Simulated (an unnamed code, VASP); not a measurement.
# Cross-check of W5F (F/W(100)) between VASP and the unnamed code, part 2 of 3

Aim: how closely do two programs agree when they are given the same cell, functional and k mesh? Of the first pair: The structure shown is the start of the unnamed-code relaxation below; VASP solves that cell, so the two are compared at the walk's first step.

VASP 6.6.1 and the unnamed code.

So far: Set-up; the unnamed code: relaxation, PBE.

**3. VASP: single point, PBE, start cell, pair 1**

Level of this step: PBE, no spin polarisation; plane waves and PAW (W, F) (VASP).

The same cell, functional, mesh and smearing now go to VASP, with its own data sets.

Lines of VASP's logs that name or quote its potential files are left out.

INCAR

```
SYSTEM = W5F
PREC = Accurate
ENCUT = 520
EDIFF = 1E-06
NELM = 120
ISMEAR = -1
SIGMA = 0.1
LREAL = .FALSE.
ALGO = Normal
GGA = PE
NBANDS = 24
LASPH = .TRUE.
LORBIT = 11
LWAVE = .FALSE.
LCHARG = .FALSE.
ISIF = 2
LDIPOL = .TRUE.
IDIPOL = 3
DIPOL = 0.5 0.5 0.516
LVHAR = .TRUE.
GGA_COMPAT = .FALSE.
NELMDL = -8
KPAR = 4
```

POSCAR

```
W5F
1.0
    3.1600000000      0.0000000000      0.0000000000
    0.0000000000      3.1600000000      0.0000000000
    0.0000000000      0.0000000000     24.8342063339
W F
5 1
Direct
    1.0000000000      1.0000000000      0.3624033673
    0.5000000000      0.5000000000      0.4260252918
    1.0000000000      1.0000000000      0.4896137544
    0.5000000000      0.5000000000      0.5558376142
    1.0000000000      1.0000000000      0.6134363948
    0.5000000000      0.5000000000      0.6375966192
```

KPOINTS

```
Automatic mesh
0
Gamma
12 12 1
0 0 0
```

PAW data sets: W and F (PBE family, release 64).

Run with:

```bash
mpirun -np 4 vasp_std
```

Numbers of over 12 decimals in the logs are rounded to 6 here.

The program printed:

```text
[banner, memory and clock lines left out]
running    4 mpi-ranks, on    1 nodes
 distrk:  each k-point on    1 cores,    4 groups
 distr:  one band on    1 cores,    1 groups

 POSCAR found type information on POSCAR W F
 POSCAR found :  2 types and       6 ions
 LDA part: xc-table for (Slater+PW92), standard interpolation
 POSCAR, INCAR and KPOINTS ok, starting setup
 FFT: planning ... GRIDC
 FFT: planning ... GRID_SOFT
 FFT: planning ... GRID
 WAVECAR not read
 entering main loop
       N       E                     dE             d eps       ncg     rms          rms(c)
DAV:   1     0.249870809015E+03    0.24987E+03   -0.14180E+04  1344   0.120E+03
DAV:   2    -0.341309855203E+02   -0.28400E+03   -0.27341E+03  1928   0.287E+02
DAV:   3    -0.664652051143E+02   -0.32334E+02   -0.31641E+02  1760   0.973E+01
DAV:   4    -0.681673721741E+02   -0.17022E+01   -0.16362E+01  1992   0.202E+01
DAV:   5    -0.682638062486E+02   -0.96434E-01   -0.94494E-01  2032   0.399E+00
DAV:   6    -0.682686034780E+02   -0.47972E-02   -0.47691E-02  2200   0.632E-01
DAV:   7    -0.682689020379E+02   -0.29856E-03   -0.29814E-03  2120   0.109E-01
DAV:   8    -0.682689295787E+02   -0.27541E-04   -0.27508E-04  2048   0.202E-02    0.435E+01
DAV:   9    -0.702553137602E+02   -0.19864E+01   -0.87519E+01  2216   0.308E+01    0.259E+01
DAV:  10    -0.205560219701E+03   -0.13530E+03   -0.15468E+03  2608   0.136E+02    0.565E+01
DAV:  11    -0.684209283538E+02    0.13714E+03   -0.97981E+02  2464   0.968E+01    0.192E+01
DAV:  12    -0.669727033023E+02    0.14482E+01   -0.15164E+02  2032   0.568E+01    0.135E+01
DAV:  13    -0.638644229722E+02    0.31083E+01   -0.26596E+01  2096   0.221E+01    0.764E+00
DAV:  14    -0.635672411400E+02    0.29718E+00   -0.45935E+00  2000   0.916E+00    0.678E+00
[...]
DAV:  32    -0.626956986003E+02    0.70921E-05   -0.84841E-05  2192   0.375E-02    0.135E-02
DAV:  33    -0.626957092422E+02   -0.10642E-04   -0.35840E-05  2032   0.249E-02    0.945E-03
DAV:  34    -0.626957169385E+02   -0.76963E-05   -0.29565E-06  1312   0.109E-02    0.987E-03
DAV:  35    -0.626957221825E+02   -0.52440E-05   -0.28964E-06  1312   0.932E-03    0.930E-03
DAV:  36    -0.626957287830E+02   -0.66005E-05   -0.26537E-06  1224   0.932E-03    0.704E-03
DAV:  37    -0.626957304088E+02   -0.16258E-05   -0.96886E-07   968   0.685E-03    0.302E-03
DAV:  38    -0.626957316761E+02   -0.12673E-05   -0.14636E-06   944   0.752E-03    0.500E-03
DAV:  39    -0.626957323048E+02   -0.62873E-06   -0.61824E-07   880   0.629E-03
   1 F= -.62695732E+02 E0= -.62599114E+02  d E =-.193237E+00
```

Parts of OUTCAR (step 3):

```text
ion  position               nearest neighbor table
   1  0.000  0.000  0.362-   2 2.74   2 2.74   2 2.74   2 2.74   3 3.16
   2  0.500  0.500  0.426-   3 2.74   3 2.74   3 2.74   3 2.74   1 2.74   1 2.74   1 2.74   1 2.74
                             4 3.22
   3  0.000  0.000  0.490-   2 2.74   2 2.74   2 2.74   2 2.74   4 2.77   4 2.77   4 2.77   4 2.77
                             5 3.08   1 3.16
   4  0.500  0.500  0.556-   6 2.03   5 2.65   5 2.65   5 2.65   5 2.65   3 2.77   3 2.77   3 2.77
                             3 2.77   2 3.22
   5  0.000  0.000  0.613-   6 2.31   6 2.31   6 2.31   6 2.31   4 2.65   4 2.65   4 2.65   4 2.65
                             3 3.08
   6  0.500  0.500  0.638-   4 2.03   5 2.31   5 2.31   5 2.31   5 2.31

  LATTYP: Found a simple tetragonal cell.
 ALAT       =     3.1600000000
 C/A-ratio  =     7.8589260550

 Subroutine GETGRP returns: Found  8 space group operations
 (whereof  8 operations were pure point group operations)

The static configuration has the point symmetry C_4v.

 Found     28 irreducible k-points:

   k-points           NKPTS =     28   k-points in BZ     NKDIM =     28   number of bands    NBANDS=     24

   dimension x,y,z NGX =    24 NGY =   24 NGZ =  192
   dimension x,y,z NGXF=    48 NGYF=   48 NGZF=  384

   ENCUT  =  520.0 eV  38.22 Ry    6.18 a.u.   5.88  5.88 46.18*2*pi/ulx,y,z

   NELECT =      37.0000    total number of electrons

 k-points in reciprocal lattice and weights: Automatic mesh
   0.00000000  0.00000000  0.00000000       0.007
   0.08333333  0.00000000  0.00000000       0.028
   0.16666667  0.00000000  0.00000000       0.028
   0.25000000  0.00000000  0.00000000       0.028
   0.33333333  0.00000000  0.00000000       0.028
   0.41666667  0.00000000  0.00000000       0.028
   0.50000000  0.00000000  0.00000000       0.014
   0.08333333  0.08333333  0.00000000       0.028
   0.16666667  0.08333333  0.00000000       0.056
[...]
0.50000000  0.41666667  0.00000000       0.028
   0.50000000  0.50000000  0.00000000       0.007

 dipolmoment           0.000000      0.000000     -0.064826 electrons x Angstroem

 average (electrostatic) potential at core
       1 -45.3003       2 -45.1989       3 -45.4705       4 -45.4099       5 -45.4877
       6 -83.2520

 E-fermi :   0.4492

 k-point     1 :       0.0000    0.0000    0.0000
  band No.  band energies     occupation
    ...
     19       0.1367      1.91584
     20       0.1625      1.89238
     21       0.2289      1.80105
     22       0.3143      1.58795
     23       0.3143      1.58795
     24       1.7434      0.00000

 k-point     2 :       0.0833    0.0000    0.0000
  band No.  band energies     occupation
    ...
     17      -0.4718      1.99980
     18      -0.2168      1.99744
     19      -0.1803      1.99632
     20       0.2073      1.83653
     21       0.2339      1.79185
     22       0.7437      0.09994
     23       0.7959      0.06052
     24       1.4480      0.00009

 k-point     3 :       0.1667    0.0000    0.0000
  band No.  band energies     occupation
    ...
     16      -0.5598      1.99992
     17      -0.4088      1.99962
     18      -0.3926      1.99956
     19      -0.2672      1.99845
     20       0.5160      0.67765
     21       0.6445      0.24837
     22       0.9889      0.00902
     23       1.2480      0.00068
     24       1.3055      0.00038

  Total        2.1881789      2.1881789      2.6679418      0.0000000      0.0000000     -0.0000000
  in kB       14.1373811     14.1373811     17.2370317      0.0000000      0.0000000     -0.0000000
  external PRESSURE =      15.1705980 kB  Pullay stress =       0.0000000 kB

  energy-cutoff  :      520.00
  volume of cell :      247.98
      direct lattice vectors                 reciprocal lattice vectors
     3.160000000  0.000000000  0.000000000     0.316455696  0.000000000  0.000000000
     0.000000000  3.160000000  0.000000000     0.000000000  0.316455696  0.000000000
     0.000000000  0.000000000 24.834206334     0.000000000  0.000000000  0.040267041

 POSITION                                       TOTAL-FORCE (eV/Angst)
 -----------------------------------------------------------------------------------
      0.00000      0.00000      9.00000         0.000000      0.000000      1.373907
      1.58000      1.58000     10.58000         0.000000      0.000000     -1.190593
      0.00000      0.00000     12.15917         0.000000      0.000000      0.279548
      1.58000      1.58000     13.80379         0.000000      0.000000     -2.599267
      0.00000      0.00000     15.23421        -0.000000      0.000000     -2.736325
      1.58000      1.58000     15.83421         0.000000     -0.000000      4.872731
 -----------------------------------------------------------------------------------
    total drift:                                0.000000      0.000000     -0.000071

  FREE ENERGIE OF THE ION-ELECTRON SYSTEM (eV)
  ---------------------------------------------------
  free  energy   TOTEN  =       -62.6957323048 eV

  energy  without entropy=      -62.5024950485  energy(sigma->0) =      -62.59911368

 vacuum level on the upper side and lower side of the slab         3.556         4.730

 total charge
# of ion       s       p       d       tot
------------------------------------------
    1        0.632   0.394   3.975   5.001
    2        0.681   0.692   4.155   5.528
    3        0.664   0.692   4.142   5.497
    4        0.686   0.722   4.347   5.754
    5        0.624   0.419   4.310   5.353
    6        1.772   4.337   0.000   6.108
--------------------------------------------------
tot          5.059   7.256  20.927  33.242

[... 3 further parts left out ...]
```

This run has no spin polarisation, so a moment on W, if there is one, isn't seen. Its electron count is odd, so without a moment it is a metal by construction.

**4. Side by side**

Known differences besides the potentials themselves: the data sets hold 77 valence electrons in the unnamed code (on its default PAW (the set named soft_2) files) and 37 in VASP; the cutoff is 420 eV in the unnamed code and 520 eV in VASP. Total energies have different zeros and are not compared.

Forces (eV/Å; atoms numbered as in POSCAR):

```csv
atom,"unnamed code x, y, z","VASP x, y, z"
W1,"0.000, 0.000, 1.139","0.000, 0.000, 1.374"
W2,"0.000, 0.000, -1.177","0.000, 0.000, -1.191"
W3,"0.000, 0.000, 0.320","0.000, 0.000, 0.280"
W4,"0.000, 0.000, -2.544","0.000, 0.000, -2.599"
W5,"0.000, 0.000, -2.551","0.000, 0.000, -2.736"
F6,"0.000, 0.000, 4.814","0.000, 0.000, 4.873"
```

The forces differ by 74 meV/Å r.m.s., which is 4.9 % of the r.m.s. force of 1.516 eV/Å (both taken over all components). Where the cell holds vacuum, a pressure given here is an average over it and none of the material.

**5. Other set-ups**

Further runs change the set-up of one program: the unnamed code's method, potentials or start, or VASP's data sets, cutoff or form of LDA. The table gives that difference for each run.

```csv
run,r.m.s. force difference (meV/Å)
as above,74
VASP with the data sets W_sv and F,70
```

**6. The unnamed code: relaxation, PBE**

This run makes the geometry at which the two programs are then compared.

The structure compared here is the end of the unnamed-code relaxation.

This is the run of step 2 again, met here at its other cell.

**7. VASP: single point, PBE, relaxed atoms in a fixed cell, pair 2**

The same cell, functional, mesh and smearing now go to VASP, with its own data sets.

INCAR: that of step 3 with these lines changed.

```diff
@@ -18,3 +18,3 @@
 IDIPOL = 3
-DIPOL = 0.5 0.5 0.516
+DIPOL = 0.5 0.5 0.521
 LVHAR = .TRUE.
```

POSCAR

```
W5F
1.0
    3.1600000000      0.0000000000      0.0000000000
    0.0000000000      3.1600000000      0.0000000000
    0.0000000000      0.0000000000     24.8342063339
W F
5 1
Direct
    1.0000000000      1.0000000000      0.3624033673
    0.5000000000      0.5000000000      0.4260252917
    1.0000000000      1.0000000000      0.4899627423
    0.5000000000      0.5000000000      0.5540716781
    1.0000000000      1.0000000000      0.6159132755
    0.5000000000      0.5000000000      0.6733880592
```

KPOINTS is that of step 3.

Run with:

```bash
mpirun -np 4 vasp_std
```

The program printed:

```text
[... set-up lines as in an earlier step ...]
 entering main loop
       N       E                     dE             d eps       ncg     rms          rms(c)
DAV:   1     0.233540145500E+03    0.23354E+03   -0.14094E+04  1344   0.120E+03
DAV:   2    -0.407920803819E+02   -0.27433E+03   -0.26470E+03  2000   0.279E+02
DAV:   3    -0.694068659093E+02   -0.28615E+02   -0.28079E+02  1688   0.923E+01
DAV:   4    -0.707654213678E+02   -0.13586E+01   -0.13361E+01  2128   0.183E+01
[...]
DAV:  33    -0.648348110117E+02   -0.24660E-05   -0.79514E-07  1240   0.500E-03    0.441E-03
DAV:  34    -0.648348133960E+02   -0.23843E-05   -0.16704E-06  1296   0.484E-03    0.282E-03
DAV:  35    -0.648348138969E+02   -0.50091E-06   -0.52526E-07  1136   0.441E-03
   1 F= -.64834814E+02 E0= -.64750511E+02  d E =-.168606E+00
```

From OUTCAR (step 7):

```text
  Total       -8.5155070     -8.5155070     -3.8198092      0.0000000      0.0000000      0.0000000
  in kB      -55.0169668    -55.0169668    -24.6790136      0.0000000      0.0000000      0.0000000
  external PRESSURE =     -44.9043158 kB  Pullay stress =       0.0000000 kB

 POSITION                                       TOTAL-FORCE (eV/Angst)
 -----------------------------------------------------------------------------------
      0.00000      0.00000      9.00000         0.000000      0.000000      1.632535
      1.58000      1.58000     10.58000         0.000000     -0.000000     -1.421362
      0.00000      0.00000     12.16784         0.000000     -0.000000     -0.000248
      1.58000      1.58000     13.75993         0.000000      0.000000      0.068363
      0.00000      0.00000     15.29572         0.000000      0.000000     -0.240973
      1.58000      1.58000     16.72306         0.000000      0.000000     -0.038314
 -----------------------------------------------------------------------------------
    total drift:                                0.000000      0.000000     -0.000208

  FREE ENERGIE OF THE ION-ELECTRON SYSTEM (eV)
  ---------------------------------------------------
  free  energy   TOTEN  =       -64.8348138969 eV

  energy  without entropy=      -64.6662075748  energy(sigma->0) =      -64.75051074

[... 2 parts as in an earlier step ...]

[... 1 further part left out ...]
[key lines of the parts left out:]
E-fermi :  -0.7920
```

**8. Side by side**

What differs besides the data sets and the points named for the pairs above, as far as they apply: the data sets hold 77 valence electrons in the unnamed code (on its default PAW (the set named soft_2) files) and 37 in VASP. Total energies have different zeros and are not compared.

The two programs side by side:

```csv
quantity,unnamed code,VASP,difference
"work function, lower of the two faces (eV)",4.26,4.27,-0.02
"work function, higher of the two faces (eV)",6.27,6.32,-0.05
```

Forces (eV/Å; atoms numbered as in POSCAR):

```csv
atom,"unnamed code x, y, z","VASP x, y, z"
W1,"0.000, 0.000, 1.398","0.000, 0.000, 1.633"
W2,"0.000, 0.000, -1.397","0.000, 0.000, -1.421"
W3,"0.000, 0.000, 0.004","0.000, 0.000, 0.000"
W4,"0.000, 0.000, -0.008","0.000, 0.000, 0.068"
W5,"0.000, 0.000, 0.000","0.000, 0.000, -0.241"
F6,"0.000, 0.000, 0.003","0.000, 0.000, -0.038"
```

The forces differ by 82 meV/Å r.m.s., which is 16.0 % of the r.m.s. force of 0.514 eV/Å (both taken over all components). Where the cell holds vacuum, a pressure given here is an average over it and none of the material.

**9. The unnamed code: relaxation, PBE**

This run makes the geometry at which the two programs are then compared. This pair takes another composition, W20F, with 21 atoms.

The structure compared here is the end of the unnamed-code relaxation.

input.yaml

```yaml
crystal:
  lattice:
    - [6.32, 0.0, 0.0]
    - [0.0, 6.32, 0.0]
    - [0.0, 0.0, 24.8342063339]
  atoms:
    - { symbol: W, position: [0.0, 0.0, 0.3624033673] }
    - { symbol: W, position: [0.25, 0.25, 0.4260252917] }
    - { symbol: W, position: [0.0, 0.0, 0.4896137373] }
    - { symbol: W, position: [0.25, 0.25, 0.5558376118] }
    - { symbol: W, position: [0.0, 0.0, 0.6134364082] }
    - { symbol: W, position: [0.0, 0.5, 0.3624033673] }
    - { symbol: W, position: [0.25, 0.75, 0.4260252917] }
    - { symbol: W, position: [0.0, 0.5, 0.4896137373] }
    - { symbol: W, position: [0.25, 0.75, 0.5558376118] }
    - { symbol: W, position: [0.0, 0.5, 0.6134364082] }
    - { symbol: W, position: [0.5, 0.0, 0.3624033673] }
    - { symbol: W, position: [0.75, 0.25, 0.4260252917] }
    - { symbol: W, position: [0.5, 0.0, 0.4896137373] }
    - { symbol: W, position: [0.75, 0.25, 0.5558376118] }
    - { symbol: W, position: [0.5, 0.0, 0.6134364082] }
    - { symbol: W, position: [0.5, 0.5, 0.3624033673] }
    - { symbol: W, position: [0.75, 0.75, 0.4260252917] }
    - { symbol: W, position: [0.5, 0.5, 0.4896137373] }
    - { symbol: W, position: [0.75, 0.75, 0.5558376118] }
    - { symbol: W, position: [0.5, 0.5, 0.6134364082] }
    - { symbol: F, position: [0.25, 0.25, 0.6375966327] }
kpoints:
  mp_grid: { grid: [6, 6, 1] }
hamiltonian:
  xc: pbe
scf:
  occupations: { method: fermi_dirac, width: 0.1 }
  convergence: { dr2_threshold: 1.0e-08 }
efield:
  axis: 3
  dipole_correction: true
  ramp_position: 0.97
  ramp_width: 0.06
relax:
  f_tol: 0.02
  max_steps: 60
  constraints: [{ sites: [0, 1, 5, 6, 10, 11, 15, 16] }]
output:
  dos: { projected: true, e_range: [-8, 4] }
  write_potential: true
  write_density: true
  volumetric_format: npy
  elf: true
```

Run with:

```bash
dft run input.yaml --threads 4 --pin off --max-ram 6144MiB --backend cpu --events-out ev --progress --plain --runs-dir out
```

The program printed:

```text
[...]
Crystal: 21 atoms, lattice volume = 991.938 Å³
Basis set: ecut = 420 eV, 19447 PW (Γ), exchange–correlation on 90×90×360 points (8 copies of the dense FFT grid, shifted against one another)
Bands: 173, of which v1, the nominal top of the filled ones, is band 144 counted from 1 (143 counted from 0)
Symmetry: 8 space group operations
[...]
k-points: 10 of 36
[...]
- { symbol: W, position: [0.00346227, 0.00346227, 0.490308] }
    - { symbol: W, position: [0.250000, 0.250000, 0.557243] }
    - { symbol: W, position: [-0.028006, -0.028006, 0.616063] }
    - { symbol: W, position: [0.0, 0.500000, 0.362403] }
    - { symbol: W, position: [0.250000, 0.750000, 0.426025] }
    - { symbol: W, position: [0.00346227, 0.496538, 0.490308] }
[...]
- { symbol: W, position: [0.750000, 0.750000, 0.426025] }
    - { symbol: W, position: [0.496538, 0.496538, 0.490308] }
    - { symbol: W, position: [0.750000, 0.750000, 0.550629] }
    - { symbol: W, position: [0.528006, 0.528006, 0.616063] }
    - { symbol: F, position: [0.250000, 0.250000, 0.652670] }
```

Run time: 6 min. Hardware: 4 threads of Intel Xeon Platinum 8259CL at 2.50GHz (Skylake/Cascade Lake), shared host; peak memory 4.2 GiB.

[end of part 2 of 3]

[Lines on the potential files, build, host, timing and source positions are cut from VASP's logs without a mark.]

[Logs are printed without paths, hosts, clocks, repeated set-up lines and the standing remarks that a program may print on its own settings, such as how far it seeks lower states.]

[Hosts, paths, dates, database ids (printed as entryN), source tags and the programs' standing remarks are cut or masked in the printed files.]

[VASP runs that did not converge can be left out without a line of their own.]
